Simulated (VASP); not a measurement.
Energy against volume of Ag₂O (cuprite). Method: LDA (Ceperley-Alder, Perdew-Zunger), VASP's LDA PAW potentials (set 64) (plane waves; VASP). Settings: 520 eV cut-off, 5×5×5 Γ-centred mesh, Gaussian smearing of 0.050 eV, potentials Ag O.

| V (Å³/atom) | E (eV/atom) |
|---|---|
| 16.148 | -4.44134 |
| 16.647 | -4.44668 |
| 17.147 | -4.44236 |
| 17.646 | -4.43007 |

### Question
Fit these four points and predict the energy of the run at 15.648 Å³/atom.

### Answer
A cubic in V^(−2/3), the third-order Birch-Murnaghan form, passes through the four points with V0 = 16.66 Å³/atom and B0 = 103 GPa, and gives -4.4243 eV/atom there. The run gave -4.4244 eV/atom, -0.1 meV/atom from the fit; all five points give B0 = 102 GPa.

The compound is Ag2O in the cuprite structure. It was relaxed first, which changed the volume by -6 %.
